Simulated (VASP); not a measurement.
# Al18H in VASP: relaxation of the atoms with PBEsol

Aim: the relaxation of the atoms of Al18H with PBEsol.

All numbers are computed with VASP 6.6.1; they aren't measurements. Logs are shortened: lines on timing, memory, paths and dates and some standing lists are left out, and cuts for length are marked.

**1. The cell of the first run**

The cell holds a slab with vacuum, 19 atoms: a = 5.728 Å, b = 8.591 Å, c = 17.677 Å, α = 90.00°, β = 90.00°, γ = 60.00°.

**2. Relaxation of the atoms, PBEsol**

The input, INCAR:

```
SYSTEM = Al18H
  PREC = Accurate
  ENCUT = 520
  EDIFF = 1E-6
  ISMEAR = -1
  SIGMA = 0.1
  LREAL = Auto
  LASPH = .True.
  NELM = 80
  ALGO = Normal
  ISIF = 2
  LWAVE = .False.
  LCHARG = .False.
  GGA = PS
  IBRION = 2
  NSW = 80
  EDIFFG = -0.03
```

The input, KPOINTS:

```
regular mesh
0
Gamma
  3 2 1
  0 0 0
```

The input, POSCAR:

```
Al18H
1.0
    5.7275650000      0.0000000000      0.0000000000
    4.2956740000      7.4403250000      0.0000000000
    0.0000000000      0.0000000000     17.6765370000
Al H
18 1
Selective dynamics
Direct
    0.1666667000      0.1111111000      0.0565722000  F F F
    0.6666667000      0.1111111000      0.0565722000  F F F
    0.1666667000      0.4444444000      0.0565722000  F F F
    0.6666667000      0.4444444000      0.0565722000  F F F
    0.1666667000      0.7777778000      0.0565722000  F F F
    0.6666667000      0.7777778000      0.0565722000  F F F
   -0.1666667000      0.2222222000      0.1888531000  T T T
    0.3333333000      0.2222222000      0.1888531000  T T T
   -0.1666667000      0.5555556000      0.1888531000  T T T
    0.3333333000      0.5555556000      0.1888531000  T T T
   -0.1666667000      0.8888889000      0.1888531000  T T T
    0.3333333000      0.8888889000      0.1888531000  T T T
    0.0000000000      0.0000000000      0.3211340000  T T T
    0.5000000000      0.0000000000      0.3211340000  T T T
    0.0000000000      0.3333333000      0.3211340000  T T T
    0.5000000000      0.3333333000      0.3211340000  T T T
    0.0000000000      0.6666667000      0.3211340000  T T T
    0.5000000000      0.6666667000      0.3211340000  T T T
    0.1625647000      0.4661733000      0.3477229000  T T T
```

Potentials or basis: VASP PAW PBE potentials, release 64 (Al, H).

On the command line:

```
cat potpaw_PBE.64/Al/POTCAR potpaw_PBE.64/H/POTCAR > POTCAR
mpirun -np 1 vasp_std > vasp.out
```

OUTCAR:

```text
SYSTEM = Al18H
   PREC = Accurate
   ENCUT = 520
   EDIFF = 1E-6
   ISMEAR = -1
   LREAL = Auto
   LASPH = .True.
   NELM = 80
   ISIF = 2
   GGA = PS
   IBRION = 2
   NSW = 80
   EDIFFG = -0.03

 ion  position               nearest neighbor table
   1  0.167  0.111  0.057-   8 2.86  12 2.86   3 2.86   5 2.86   6 2.86   4 2.86   7 2.86   2 2.86
                             2 2.86
   2  0.667  0.111  0.057-   7 2.86  11 2.86   4 2.86   6 2.86   5 2.86   3 2.86   8 2.86   1 2.86
                             1 2.86
   3  0.167  0.444  0.057-   8 2.86   1 2.86   2 2.86   9 2.86  10 2.86   4 2.86   4 2.86   6 2.86
                             5 2.86
   4  0.667  0.444  0.057-   7 2.86   2 2.86   1 2.86  10 2.86   9 2.86   3 2.86   3 2.86   5 2.86
                             6 2.86
   5  0.167  0.778  0.057-  12 2.86  10 2.86   1 2.86   2 2.86  11 2.86   6 2.86   6 2.86   4 2.86
                             3 2.86
   6  0.667  0.778  0.057-  11 2.86   9 2.86   2 2.86   1 2.86  12 2.86   5 2.86   5 2.86   3 2.86
                             4 2.86
   7  0.833  0.222  0.189-   2 2.86  13 2.86   4 2.86  16 2.86  11 2.86  15 2.86  12 2.86   1 2.86
                             8 2.86   8 2.86  10 2.86   9 2.86
   8  0.333  0.222  0.189-   1 2.86  14 2.86   3 2.86  15 2.86  12 2.86  16 2.86  11 2.86   2 2.86
                             7 2.86   7 2.86   9 2.86  10 2.86
   9  0.833  0.556  0.189-   6 2.86  18 2.86  11 2.86  17 2.86  12 2.86   3 2.86   4 2.86  15 2.86
[... 4 lines left out ...]
                             8 2.86   5 2.86  12 2.86  12 2.86
  12  0.333  0.889  0.189-   5 2.86  18 2.86   1 2.86  13 2.86   8 2.86  10 2.86  14 2.86   9 2.86
                             7 2.86   6 2.86  11 2.86  11 2.86
  13  0.000  0.000  0.321-   7 2.86  12 2.86  15 2.86  17 2.86  11 2.86  18 2.86  16 2.86  14 2.86
                            14 2.86
  14  0.500  0.000  0.321-   8 2.86  11 2.86  16 2.86  18 2.86  12 2.86  17 2.86  15 2.86  13 2.86
                            13 2.86
  15  0.000  0.333  0.321-  19 1.86   8 2.86  13 2.86   7 2.86  14 2.86   9 2.86  16 2.86  16 2.86
                            18 2.86  17 2.86
  16  0.500  0.333  0.321-  19 1.75   7 2.86  14 2.86   8 2.86  13 2.86  10 2.86  15 2.86  15 2.86
                            17 2.86  18 2.86
  17  0.000  0.667  0.321-  19 1.57  11 2.86  10 2.86  13 2.86   9 2.86  14 2.86  18 2.86  18 2.86
                            16 2.86  15 2.86
  18  0.500  0.667  0.321-  12 2.86   9 2.86  14 2.86  10 2.86  13 2.86  17 2.86  17 2.86  15 2.86
                            16 2.86
  19  0.163  0.466  0.348-  17 1.57  16 1.75  15 1.86

  LATTYP: Found a simple monoclinic cell.
 ALAT       =     5.7275650000
 B/A-ratio  =     3.0862219809
 C/A-ratio  =     1.3228756151
 COS(beta)  =    -0.1889822093

  Lattice vectors:

 A1 = (   5.7275650000,   0.0000000000,   0.0000000000)
 A2 = (   0.0000000000,   0.0000000000, -17.6765370000)
 A3 = (  -1.4318910000,   7.4403250000,   0.0000000000)

Analysis of symmetry for initial positions (statically):
=====================================================================
 Subroutine PRICEL returns:
 Original cell was already a primitive cell.

 Routine SETGRP: Setting up the symmetry group for a
 simple monoclinic supercell.

 Subroutine GETGRP returns: Found  1 space group operations
 (whereof  1 operations were pure point group operations)
 out of a pool of  4 trial point group operations.

The static configuration has the point symmetry C_1 .

Analysis of symmetry for dynamics (positions and initial velocities):
=====================================================================
 Subroutine PRICEL returns:
 Original cell was already a primitive cell.

 Routine SETGRP: Setting up the symmetry group for a
 simple monoclinic supercell.

 Subroutine GETGRP returns: Found  1 space group operations
 (whereof  1 operations were pure point group operations)
 out of a pool of  4 trial point group operations.

The dynamic configuration has the point symmetry C_1 .

Analysis of constrained symmetry for selective dynamics:
=====================================================================
 Subroutine PRICEL returns:
 Original cell was already a primitive cell.

 Routine SETGRP: Setting up the symmetry group for a
 simple monoclinic supercell.

 Subroutine GETGRP returns: Found  1 space group operations
 (whereof  1 operations were pure point group operations)
[... 91 lines left out ...]
|           W WW W  AAAAAA  RRRRR   N  N N  II  N  N N  G  GGG   !            |
|           WW  WW  A    A  R   R   N   NN  II  N   NN  G    G                |
|           W    W  A    A  R    R  N    N  II  N    N   GGGG   !!!           |
|                                                                             |
|     Your reciprocal lattice and k-lattice belong to different lattice       |
|     classes:                                                                |
|                                                                             |
|        The reciprocal lattice is simple monoclinic,                         |
|        whereas your k-lattice is hexagonal.                                 |
|                                                                             |
|     Results are often still useful ...                                      |
|                                                                             |
 -----------------------------------------------------------------------------

 Subroutine IBZKPT returns following result:
 ===========================================

 Found      4 irreducible k-points:

 Following reciprocal coordinates:
            Coordinates               Weight
  0.000000  0.000000  0.000000      1.000000
  0.333333  0.000000  0.000000      2.000000
  0.000000  0.500000  0.000000      1.000000
  0.333333  0.500000  0.000000      2.000000
   k-points           NKPTS =      4   k-points in BZ     NKDIM =      4   number of bands    NBANDS=     37
   number of dos      NEDOS =    301   number of ions     NIONS =     19
   total plane-waves  NPLWV = 430080
   dimension x,y,z NGX =    48 NGY =   64 NGZ =  140
   dimension x,y,z NGXF=    96 NGYF=  128 NGZF=  280
   ions per type =              18   1
   NGX,Y,Z   is equivalent  to a cutoff of  13.93, 12.38, 13.17 a.u.
   NGXF,Y,Z  is equivalent  to a cutoff of  27.86, 24.77, 26.33 a.u.
 SYSTEM =  Al18H
   PREC   = accura    normal or accurate (medium, high low for compatibility)
   ISTART =      0    job   : 0-new  1-cont  2-samecut
   ICHARG =      2    charge: 1-file 2-atom 10-const
   ISPIN  =      1    spin polarized calculation?
   LNONCOLLINEAR =      F non collinear calculations
   LSORBIT =      F    spin-orbit coupling
   LASPH  =      T    aspherical Exc in radial PAW
   ENCUT  =  520.0 eV  38.22 Ry    6.18 a.u.  10.65 15.97 32.87*2*pi/ulx,y,z
   NELM   =     80;   NELMIN=  2; NELMDL= -5     # of ELM steps
   EDIFF  = 0.1E-05   stopping-criterion for ELM
   LREAL  =      T    real-space projection
   EDIFFG = -.3E-01   stopping-criterion for IOM
   NSW    =     80    number of steps for IOM
   IBRION =      2    ionic relax: 0-MD 1-quasi-New 2-CG
   NFREE  =      1    steps in history (QN), initial steepest desc. (CG)
   ISIF   =      2    stress and relaxation
   ISYM   =      2    0-nonsym 1-usesym 2-fastsym
   POTIM  = 0.5000    time-step for ionic-motion
   TEBEG  =    0.0;   TEEND  =   0.0 temperature during run
   PSTRESS=    0.0 pullay stress
   NELECT =      55.0000    total number of electrons
   NUPDOWN=      -1.0000    fix difference up-down
   EMIN   =  10.00;   EMAX   =-10.00  energy-range for DOS
   EFERMI =   0.00;   METHOD = LEGACY
   ISMEAR =    -1;   SIGMA  =   0.10  broadening in eV -4-tet -1-fermi 0-gaus
   EFERMI_NEDOS =   21; number of points for ismear=-14 and -15
   IALGO  =     38    algorithm
   IMIX   =      4    mixing-type and parameters
     AMIX     =   0.40;   BMIX     =  1.00
     AMIX_MAG =   1.60;   BMIX_MAG =  1.00
  volume/ion in A,a.u.               =      39.65       267.55
  Fermi-wavevector in a.u.,A,eV,Ry     =   0.684241  1.293029  6.370061  0.468186
  Thomas-Fermi vector in A             =   1.763838
   LORBIT       =      0    0 simple, 1 ext, 2 COOP (PROOUT), +10 PAW based schemes
   GGA     = PS    functional components
   LHFCALC =     F    Hartree Fock is set to
   AEXX    =    0.0000 exact exchange contribution
   IVDW    =     0    specifies the selected vdW correction
   LEPSILON=     F    determine dielectric tensor
   LRPA    =     F    only Hartree local field effects (RPA)
 conjugate gradient relaxation of ions
 non-spin polarized calculation
  energy-cutoff  :      520.00
  volume of cell :      753.28
 maximum number of plane-waves:     20332
 NGX is ok and might be reduce to    42
   NGX = 21   NGY = 31   NGZ = 65

--------------------------------------- Ionic step        1  -------------------------------------------

 number of electron      55.0000000 magnetization

 Free energy of the ion-electron system (eV)
  ---------------------------------------------------
  ext. energy  EPLUGINS =         0.00000000
  ---------------------------------------------------
  free energy    TOTEN  =       -72.01644096 eV

  energy without entropy =      -71.66481122  energy(sigma->0) =      -71.84062609

------------------------ aborting loop because EDIFF is reached ----------------------------------------

  FORCE on cell =-STRESS in cart. coord.  units (eV):
  Direction    XX          YY          ZZ          XY          YZ          ZX
  --------------------------------------------------------------------------------------
  -------------------------------------------------------------------------------------
  Total       -7.8316588     -5.4041956     -0.6947276     -0.2529114     -0.6893546     -0.1306581
  in kB      -16.6573235    -11.4942998     -1.4776310     -0.5379226     -1.4662032     -0.2778995
  external PRESSURE =      -9.8764181 kB  Pullay stress =       0.0000000 kB
[... 140 lines left out ...]
  FREE ENERGIE OF THE ION-ELECTRON SYSTEM (eV)
  ---------------------------------------------------
  free  energy   TOTEN  =       -72.3803256569 eV

  energy  without entropy=      -72.0298770236  energy(sigma->0) =      -72.20510134

[... ionic steps 4 to 11 ...]

--------------------------------------- Ionic step       12  -------------------------------------------

 number of electron      55.0000000 magnetization

------------------------ aborting loop because EDIFF is reached ----------------------------------------
[... 101 lines left out ...]
--------------------------------------- Ionic step       14  -------------------------------------------

 number of electron      55.0000000 magnetization

 Free energy of the ion-electron system (eV)
  ---------------------------------------------------
  ext. energy  EPLUGINS =         0.00000000
  ---------------------------------------------------
  free energy    TOTEN  =       -72.43075082 eV

  energy without entropy =      -72.07068995  energy(sigma->0) =      -72.25072039

 E-fermi :   0.5897     XC(G=0):  -5.0283

 val. band max:        0.5621872548   @ k =   0.0000   0.0000   0.0000
 cond. band min:       0.6050364716   @ k =   0.0000   0.5000   0.0000
 fundamental gap:      0.0428492168
 Fermi energy:         0.5897058497

 k-point     1 :       0.0000    0.0000    0.0000
  band No.  band energies     occupation
      1      -9.8027      2.00000
      2      -8.2304      2.00000
      3      -7.2169      2.00000
      4      -7.1273      2.00000
      5      -6.1601      2.00000
      6      -5.4251      2.00000
[... 195 lines left out ...]
  FREE ENERGIE OF THE ION-ELECTRON SYSTEM (eV)
  ---------------------------------------------------
  free  energy   TOTEN  =       -72.4307508179 eV

  energy  without entropy=      -72.0706899533  energy(sigma->0) =      -72.25072039

 reached required accuracy - stopping structural energy minimisation
```

It took 28 min on 1 thread of Intel Xeon Platinum 8259CL at 2.50GHz (Skylake/Cascade Lake), shared host; peak memory 0.93 GiB.

What came out:

* Free energy: -72.4308 eV
* Energy gained by relaxing: 21.8 meV/atom
* Ionic steps: 14

Step by step:
```tsv
step	energy change (eV)	largest force on free atoms (eV/Å)	pressure (GPa)
1	0.0000	2.4995	-0.99
2	-0.3263	0.5849	-1.10
3	-0.3639	0.3824	-1.11
4	-0.3487	0.7103	-1.07
5	-0.3709	0.2828	-1.10
6	-0.3710	0.2876	-1.10
7	-0.3886	0.2136	-1.11
8	-0.3998	0.1481	-1.11
9	-0.4055	0.1072	-1.11
10	-0.4099	0.0968	-1.09
11	-0.4100	0.0835	-1.10
12	-0.4125	0.0449	-1.09
13	-0.4135	0.0454	-1.08
14	-0.4143	0.0235	-1.08
```

Final structure:
```
Al H
1.0
     5.72757    0.00000    0.00000
     4.29567    7.44032    0.00000
     0.00000    0.00000   17.67654
Al H
18 1
Direct
  0.16667 0.11111 0.05657
  0.66667 0.11111 0.05657
  0.16667 0.44444 0.05657
  0.66667 0.44444 0.05657
  0.16667 0.77778 0.05657
  0.66667 0.77778 0.05657
  0.83728 0.22040 0.18501
  0.33063 0.22478 0.18799
  0.83409 0.55686 0.18846
  0.33239 0.55674 0.18906
  0.82970 0.89319 0.18644
  0.33503 0.88854 0.18801
  0.00490 0.99821 0.32010
  0.49556 0.00439 0.31990
  0.99315 0.32766 0.31804
  0.51968 0.32530 0.31743
  0.98429 0.68509 0.31827
  0.50085 0.66716 0.32011
  0.16600 0.44940 0.35852
```

Caveat: the k points lie up to 0.42 Å⁻¹ apart; the PAW data sets were made with another functional, which shifts forces and pressure a little.
